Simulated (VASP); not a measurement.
OSZICAR of a VASP run on GeS (sg62):

OSZICAR:
```
       N       E                     dE             d eps       ncg     rms          rms(c)
DAV:   1     0.762826259582E+03    0.76283E+03   -0.17529E+04 79664   0.110E+03
DAV:   2     0.101336584810E+03   -0.66149E+03   -0.56418E+03 48416   0.379E+02
DAV:   3    -0.337139010915E+02   -0.13505E+03   -0.12988E+03 54816   0.812E+01
DAV:   4    -0.402296628604E+02   -0.65158E+01   -0.64741E+01 56160   0.194E+01
DAV:   5    -0.403139636860E+02   -0.84301E-01   -0.84280E-01 55904   0.243E+00    0.129E+01
DAV:   6    -0.397209978517E+02    0.59297E+00   -0.37452E-02 74288   0.225E+00    0.827E+00
DAV:   7    -0.396716297238E+02    0.49368E-01   -0.15802E-01 58360   0.861E-01    0.149E+00
DAV:   8    -0.396679981296E+02    0.36316E-02   -0.12951E-02 65088   0.432E-01    0.267E-01
DAV:   9    -0.396677800361E+02    0.21809E-03   -0.19064E-03 58112   0.118E-01    0.145E-01
DAV:  10    -0.396677739780E+02    0.60581E-05   -0.13891E-04 57120   0.285E-02    0.537E-02
DAV:  11    -0.396677993387E+02   -0.25361E-04   -0.17331E-05 57664   0.111E-02    0.125E-02
DAV:  12    -0.396677988830E+02    0.45577E-06   -0.72443E-07 65784   0.357E-03    0.491E-03
DAV:  13    -0.396677991845E+02   -0.30159E-06   -0.31942E-07 52392   0.153E-03    0.104E-03
DAV:  14    -0.396677991541E+02    0.30490E-07   -0.47744E-08 33136   0.583E-04
   1 F= -.39667799E+02 E0= -.39667799E+02  d E =-.535856E-44
 imaginary and real dielectric function
```

Problem. Which electronic solver shows in the log?

Solution. It is blocked Davidson (ALGO = Normal, or the opening steps of other solvers). The INCAR had ALGO = Normal.

Problem. Can the final energy be trusted as converged?

Solution. The run converged. It stopped with EDIFF = 1E-7, NELM = 100 (PBEsol GGA, plane waves, VASP's PBE PAW potentials (set 64)).

The compound is GeS in the sg62 structure. It was relaxed first.
